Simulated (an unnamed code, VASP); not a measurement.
**Cross-check of InP (InP(110)) between VASP and the unnamed code**

Aim: how closely do two programs agree when they are given the same cell, functional and k mesh? The structure shown is the end of the VASP relaxation below.

Method: plane waves, with VASP 6.6.1 beside it; single point at PBE and band structure at PBE, in the unnamed code.

### Step 1. Starting point

The cell holds 18 atoms: 9 In and 9 P. Cell: a = 4.199 Å, b = 5.939 Å, c = 33.102 Å, α = 90.0°, β = 90.0°, γ = 90.0°. It derives from InP. As first built, before any earlier steps moved the atoms: 9 layers, strained by -1 % in the plane. Vacuum lies along c.

### Step 2. VASP: relaxation, PBE

This run makes the geometry at which the two programs are then compared.

Lines of VASP's logs that name or quote its potential files are left out.

Input file INCAR:

```
SYSTEM = InP
PREC = Normal
ENCUT = 320
EDIFF = 1E-05
NELM = 120
ISMEAR = 0
SIGMA = 0.03
LREAL = Auto
ALGO = Fast
GGA = PE
NBANDS = 54
LORBIT = 11
LWAVE = .FALSE.
LCHARG = .FALSE.
KPAR = 2
NCORE = 2
IBRION = 2
NSW = 60
ISIF = 2
EDIFFG = -0.03
POTIM = 0.4
MAXMIX = 40
IDIPOL = 3
LDIPOL = .TRUE.
DIPOL = 0.5 0.5 0.5
```

Input file POSCAR:

```
InP
1.0
    4.1993656095      0.0000000000      0.0000000000
    0.0000000000      5.9387997982      0.0000000000
    0.0000000000      0.0000000000     33.1015634268
In P
9 9
Direct
    0.0000000000      0.0000000000      0.2416804300
    0.5000000000      0.5000000000      0.3062603200
    0.0000000000      0.0000000000      0.3708402100
    0.5000000000      0.5000000000      0.4354201100
    0.0000000000      0.0000000000      0.5000000000
    0.5000000000      0.5000000000      0.5645798900
    0.0000000000      0.0000000000      0.6291597900
    0.5000000000      0.5000000000      0.6937396800
    0.0000000000      0.0000000000      0.7583195700
    0.0000000000      0.7500000000      0.3062603200
    0.5000000000      0.2500000000      0.2416804300
    0.0000000000      0.7500000000      0.4354201100
    0.5000000000      0.2500000000      0.3708402100
    0.0000000000      0.7500000000      0.5645798900
    0.5000000000      0.2500000000      0.5000000000
    0.0000000000      0.7500000000      0.6937396800
    0.5000000000      0.2500000000      0.6291597900
    0.5000000000      0.2500000000      0.7583195700
```

Input file KPOINTS:

```
Automatic mesh
0
Gamma
6 4 1
0 0 0
```

Potentials, in the order of the species: In and P (PBE family, release 64).

The run is started by

```console
> mpirun -np 4 vasp_std
```

Numbers of over 12 decimals in the logs are rounded to 6 here.

What it wrote:

```text
[banner, memory and clock lines left out]
running    4 mpi-ranks, on    1 nodes
 distrk:  each k-point on    2 cores,    2 groups
 distr:  one band on    2 cores,    1 groups

 POSCAR found type information on POSCAR InP
 POSCAR found :  2 types and      18 ions
 LDA part: xc-table for (Slater+PW92), standard interpolation
 POSCAR, INCAR and KPOINTS ok, starting setup
 FFT: planning ... GRIDC
 FFT: planning ... GRID_SOFT
 FFT: planning ... GRID
 WAVECAR not read
 entering main loop
       N       E                     dE             d eps       ncg     rms          rms(c)
DAV:   1     0.301669085144E+03    0.30167E+03   -0.17879E+04  1296   0.675E+02
DAV:   2    -0.362934184767E+02   -0.33796E+03   -0.32595E+03  1722   0.146E+02
DAV:   3    -0.750158345992E+02   -0.38722E+02   -0.38282E+02  1584   0.511E+01
DAV:   4    -0.766737723546E+02   -0.16579E+01   -0.16518E+01  1792   0.123E+01
DAV:   5    -0.767289495956E+02   -0.55177E-01   -0.55141E-01  1696   0.210E+00    0.163E+01
RMM:   6    -0.725405253810E+02    0.41884E+01   -0.63233E+00  1296   0.519E+00    0.921E+00
RMM:   7    -0.722341483036E+02    0.30638E+00   -0.63908E+00  1296   0.501E+00    0.304E+00
RMM:   8    -0.720970995746E+02    0.13705E+00   -0.11524E+00  1296   0.274E+00    0.840E-01
RMM:   9    -0.720709086301E+02    0.26191E-01   -0.89225E-02  1332   0.999E-01    0.442E-01
RMM:  10    -0.720752651293E+02   -0.43565E-02   -0.36028E-02  1526   0.484E-01    0.368E-01
RMM:  11    -0.720769524848E+02   -0.16874E-02   -0.16173E-02  1296   0.309E-01    0.219E-01
RMM:  12    -0.720760040627E+02    0.94842E-03   -0.18513E-03  1309   0.143E-01    0.972E-02
RMM:  13    -0.720761239722E+02   -0.11991E-03   -0.63509E-04  1388   0.716E-02    0.627E-02
RMM:  14    -0.720764888053E+02   -0.36483E-03   -0.29409E-04  1297   0.476E-02    0.844E-02
RMM:  15    -0.720766029864E+02   -0.11418E-03   -0.42180E-04  1295   0.443E-02    0.383E-02
RMM:  16    -0.720766860367E+02   -0.83050E-04   -0.23786E-04  1328   0.336E-02    0.467E-02
RMM:  17    -0.720767306400E+02   -0.44603E-04   -0.32663E-05  1020   0.177E-02    0.239E-02
RMM:  18    -0.720767874993E+02   -0.56859E-04   -0.11860E-04  1285   0.238E-02    0.465E-02
RMM:  19    -0.720767864991E+02    0.10002E-05   -0.11984E-05   879   0.993E-03
   1 F= -.72076786E+02 E0= -.72076786E+02  d E =-.720768E+02
[... from here on, the cycles between the ionic steps are left out ...]
   2 F= -.72342141E+02 E0= -.72342141E+02  d E =-.265355E+00
  11 F= -.73250035E+02 E0= -.73250035E+02  d E =-.964926E-02
  12 F= -.73253209E+02 E0= -.73253209E+02  d E =-.128224E-01
  13 F= -.73251098E+02 E0= -.73251098E+02  d E =-.107122E-01
  14 F= -.73253825E+02 E0= -.73253825E+02  d E =-.134393E-01
  15 F= -.73258992E+02 E0= -.73258992E+02  d E =-.516673E-02
  16 F= -.73258850E+02 E0= -.73258850E+02  d E =-.502473E-02
  17 F= -.73261227E+02 E0= -.73261227E+02  d E =-.237685E-02
  18 F= -.73261383E+02 E0= -.73261383E+02  d E =-.253262E-02
  19 F= -.73262823E+02 E0= -.73262823E+02  d E =-.143980E-02
  20 F= -.73262841E+02 E0= -.73262841E+02  d E =-.145793E-02
 curvature:  -2.85 expect dE=-0.111E-02 dE for cont linesearch -0.297E-05
 trial: gam= 0.35066 g(F)=  0.388E-03 g(S)=  0.000E+00 ort = 0.427E-04 (trialstep = 0.310E+01)
 search vector abs. value=  0.632E-03
 bond charge predicted
       N       E                     dE             d eps       ncg     rms          rms(c)
DAV:   1    -0.732630654167E+02   -0.23357E-03   -0.71817E-02  1320   0.755E-01    0.140E-01
RMM:   2    -0.732637912073E+02   -0.72579E-03   -0.56665E-03  1296   0.243E-01    0.160E-01
RMM:   3    -0.732635153808E+02    0.27583E-03   -0.98157E-04  1298   0.113E-01    0.785E-02
RMM:   4    -0.732635376125E+02   -0.22232E-04   -0.62418E-04  1305   0.706E-02    0.480E-02
RMM:   5    -0.732634947199E+02    0.42893E-04   -0.10991E-04  1291   0.361E-02    0.241E-02
RMM:   6    -0.732635457144E+02   -0.50995E-04   -0.25893E-05   948   0.188E-02    0.281E-02
RMM:   7    -0.732635552990E+02   -0.95845E-05   -0.89465E-06   863   0.956E-03
  21 F= -.73263555E+02 E0= -.73263555E+02  d E =-.714541E-03
 trial-energy change:   -0.000715  1 .order   -0.000682   -0.001250   -0.000114
 step:   3.4118(harm=  3.4118)  dis= 0.00474  next Energy=   -73.263529 (dE=-0.688E-03)
 reached required accuracy - stopping structural energy minimisation
```

Hardware: 4 MPI ranks of Intel Xeon 6975P-C (Granite Rapids), shared host.

OUTCAR, selected parts (step 2):

```text
ion  position               nearest neighbor table
   1  0.000  0.000  0.242-  11 2.57  11 2.57  10 2.60
   2  0.500  0.500  0.306-  10 2.57  10 2.57  13 2.60  11 2.60
   3  0.000  0.000  0.371-  13 2.57  13 2.57  10 2.60  12 2.60
   4  0.500  0.500  0.435-  12 2.57  12 2.57  15 2.60  13 2.60
   5  0.000  0.000  0.500-  15 2.57  15 2.57  12 2.60  14 2.60
   6  0.500  0.500  0.565-  14 2.57  14 2.57  15 2.60  17 2.60
   7  0.000  0.000  0.629-  17 2.57  17 2.57  16 2.60  14 2.60
   8  0.500  0.500  0.694-  16 2.57  16 2.57  18 2.60  17 2.60
   9  0.000  0.000  0.758-  18 2.57  18 2.57  16 2.60
  10  0.000  0.750  0.306-   2 2.57   2 2.57   3 2.60   1 2.60
  11  0.500  0.250  0.242-   1 2.57   1 2.57   2 2.60
  12  0.000  0.750  0.435-   4 2.57   4 2.57   5 2.60   3 2.60
  13  0.500  0.250  0.371-   3 2.57   3 2.57   2 2.60   4 2.60
  14  0.000  0.750  0.565-   6 2.57   6 2.57   5 2.60   7 2.60
  15  0.500  0.250  0.500-   5 2.57   5 2.57   6 2.60   4 2.60
  16  0.000  0.750  0.694-   8 2.57   8 2.57   9 2.60   7 2.60
  17  0.500  0.250  0.629-   7 2.57   7 2.57   8 2.60   6 2.60
  18  0.500  0.250  0.758-   9 2.57   9 2.57   8 2.60

  LATTYP: Found a simple orthorhombic cell.
 ALAT       =     4.1993656095
 B/A-ratio  =     1.4142135623
 C/A-ratio  =     7.8825152428

 Subroutine GETGRP returns: Found  4 space group operations
 (whereof  4 operations were pure point group operations)

The static configuration has the point symmetry C_2v.

 Found     12 irreducible k-points:

   k-points           NKPTS =     12   k-points in BZ     NKDIM =     12   number of bands    NBANDS=     54

   dimension x,y,z NGX =    18 NGY =   28 NGZ =  150
   dimension x,y,z NGXF=    36 NGYF=   56 NGZF=  300

   ENCUT  =  320.0 eV  23.52 Ry    4.85 a.u.   6.13  8.66 48.28*2*pi/ulx,y,z

   NELECT =      72.0000    total number of electrons

 k-points in reciprocal lattice and weights: Automatic mesh
   0.00000000  0.00000000  0.00000000       0.042
   0.16666667  0.00000000  0.00000000       0.083
   0.33333333  0.00000000  0.00000000       0.083
   0.50000000  0.00000000  0.00000000       0.042
   0.00000000  0.25000000  0.00000000       0.083
   0.16666667  0.25000000  0.00000000       0.167
   0.33333333  0.25000000  0.00000000       0.167
   0.50000000  0.25000000  0.00000000       0.083
   0.00000000  0.50000000  0.00000000       0.042
   0.16666667  0.50000000  0.00000000       0.083
   0.33333333  0.50000000  0.00000000       0.083
   0.50000000  0.50000000  0.00000000       0.042

 dipolmoment           0.000000      0.000000      0.000000 electrons x Angstroem

 average (electrostatic) potential at core
       1 -42.4607       2 -42.2206       3 -42.2399       4 -42.2383       5 -42.2301
       6 -42.2383       7 -42.2399       8 -42.2206       9 -42.4607      10 -88.0961
      11 -87.8233      12 -88.0403      13 -88.0169      14 -88.0403      15 -88.0277
      16 -88.0961      17 -88.0169      18 -87.8233

 E-fermi :  -0.0018

 k-point     1 :       0.0000    0.0000    0.0000
  band No.  band energies     occupation
    ...
     32      -0.4408      2.00000
     33      -0.4318      2.00000
     34      -0.3655      2.00000
     35      -0.2568      2.00000
     36      -0.1747      2.00000
     37       0.6214      0.00000
     38       1.2501      0.00000
     39       1.6204      0.00000
     40       1.8107      0.00000
     41       1.9380      0.00000
    ...

 k-point     2 :       0.1667    0.0000    0.0000
  band No.  band energies     occupation
    ...
     32      -1.1319      2.00000
     33      -0.9034      2.00000
     34      -0.8674      2.00000
     35      -0.6366      2.00000
     36      -0.5160      2.00000
     37       1.5162      0.00000
     38       1.8459      0.00000
     39       1.8869      0.00000
     40       2.2113      0.00000
     41       2.4494      0.00000
    ...

 k-point     3 :       0.3333    0.0000    0.0000
  band No.  band energies     occupation
    ...
     32      -1.6170      2.00000
     33      -1.4875      2.00000
     34      -1.2599      2.00000
     35      -0.9949      2.00000
     36      -0.7735      2.00000
     37       1.4688      0.00000
     38       1.5522      0.00000
     39       2.1546      0.00000
     40       2.1581      0.00000
     41       2.2799      0.00000
    ...

  Total        1.9916427      1.5191390     -0.4746326      0.0000000      0.0000000      0.0000000
  in kB        3.8653705      2.9483376     -0.9211647      0.0000000      0.0000000      0.0000000
  external PRESSURE =       1.9641811 kB  Pullay stress =       0.0000000 kB

  energy-cutoff  :      320.00
  volume of cell :      825.53
      direct lattice vectors                 reciprocal lattice vectors
     4.199365610  0.000000000  0.000000000     0.238131207  0.000000000  0.000000000
     0.000000000  5.938799798  0.000000000     0.000000000  0.168384191  0.000000000
     0.000000000  0.000000000 33.101563427     0.000000000  0.000000000  0.030210053

 POSITION                                       TOTAL-FORCE (eV/Angst)
 -----------------------------------------------------------------------------------
      0.00000      0.32715      8.43940         0.000000      0.004790     -0.008226
      2.09968      2.86875     10.01336         0.000000      0.009293      0.011326
      0.00000      5.87240     12.30134         0.000000      0.018498      0.016855
      2.09968      2.89949     14.38381        -0.000000     -0.006603      0.016085
      0.00000      5.89084     16.55078        -0.000000     -0.008085      0.000000
      2.09968      2.89949     18.71775        -0.000000     -0.006603     -0.016085
      0.00000      5.87240     20.80023        -0.000000      0.018498     -0.016855
      2.09968      2.86875     23.08821         0.000000      0.009293     -0.011326
      0.00000      0.32715     24.66216        -0.000000      0.004790      0.008226
      0.00000      4.37545     10.16360        -0.000000     -0.005209     -0.004084
      2.09968      1.59419      7.74026         0.000000     -0.006349      0.023727
      0.00000      4.40355     14.42351        -0.000000      0.007755      0.007676
      2.09968      1.45191     12.22687        -0.000000     -0.010137      0.003023
      0.00000      4.40355     18.67805        -0.000000      0.007755     -0.007676
      2.09968      1.45730     16.55078        -0.000000     -0.015988      0.000000
      0.00000      4.37545     22.93796         0.000000     -0.005209      0.004084
      2.09968      1.45191     20.87469        -0.000000     -0.010137     -0.003023
      2.09968      1.59419     25.36131        -0.000000     -0.006349     -0.023727
 -----------------------------------------------------------------------------------
    total drift:                               -0.000000      0.032276      0.000002

  FREE ENERGIE OF THE ION-ELECTRON SYSTEM (eV)
  ---------------------------------------------------
  free  energy   TOTEN  =       -73.2635552990 eV

  energy  without entropy=      -73.2635552990  energy(sigma->0) =      -73.26355530

 reached required accuracy - stopping structural energy minimisation

 vacuum level on the upper side and lower side of the slab         4.933         4.933

 total charge
# of ion       s       p       d       tot
------------------------------------------
    1        1.254   1.201   0.174   2.629
    2        1.180   1.364   0.216   2.760
    3        1.182   1.373   0.217   2.771
    4        1.181   1.369   0.217   2.768
    5        1.181   1.376   0.218   2.775
    6        1.181   1.369   0.217   2.768
    7        1.182   1.373   0.217   2.771
    8        1.180   1.364   0.216   2.760
    9        1.254   1.201   0.174   2.629
   10        1.041   1.465   0.000   2.506
   11        1.085   1.376   0.000   2.462
   12        1.038   1.469   0.000   2.507
   13        1.040   1.459   0.000   2.499
   14        1.038   1.469   0.000   2.507
   15        1.038   1.465   0.000   2.503
   16        1.041   1.465   0.000   2.506
   17        1.040   1.459   0.000   2.499
   18        1.085   1.376   0.000   2.462
--------------------------------------------------
tot         20.222  24.993   1.866  47.081

[... 3 further parts left out ...]
```

CONTCAR:

```
InP
   1.00000000000000
     4.1993656095000000    0.0000000000000000    0.0000000000000000
     0.0000000000000000    5.9387997981999998    0.0000000000000000
     0.0000000000000000    0.0000000000000000   33.1015634267999985
  In              P
     9     9
Direct
     0.0000000000000000    0.0550868707523096    0.2549547677354159
     0.5000000000000000    0.4830520086285513    0.3025040253194225
     0.0000000000000000    0.9888186010066545    0.3716240483550494
     0.5000000000000000    0.4882290117677349    0.4345357362394516
     0.0000000000000000    0.9919244472855486    0.5000000000000000
     0.5000000000000000    0.4882290117677349    0.5654642637605487
     0.0000000000000000    0.9888186010066545    0.6283759516449502
     0.5000000000000000    0.4830520086285513    0.6974959746805774
     0.0000000000000000    0.0550868707523096    0.7450452322645842
     0.0000000000000000    0.7367560334792699    0.3070429572287174
     0.5000000000000000    0.2684365196268257    0.2338335587486374
     0.0000000000000000    0.7414875181472881    0.4357350993483132
     0.5000000000000000    0.2444779613423640    0.3693744262169132
     0.0000000000000000    0.7414875181472881    0.5642649006516866
     0.5000000000000000    0.2453865032124546    0.5000000000000000
     0.0000000000000000    0.7367560334792699    0.6929570427712824
     0.5000000000000000    0.2444779613423640    0.6306255737830869
     0.5000000000000000    0.2684365196268257    0.7661664412513626
```

The data set In keeps the semicore shell frozen, which is cheaper and a little less accurate.

(Part 1 of 3 ends here.)

[Lines on the potential files, build, host, timing and source positions are cut from VASP's logs without a mark.]

[Logs are printed without paths, hosts, clocks, repeated set-up lines and the standing remarks that a program may print on its own settings, such as how far it seeks lower states.]

[Hosts, paths, dates, database ids (printed as entryN), source tags and the programs' standing remarks are cut or masked in the printed files.]
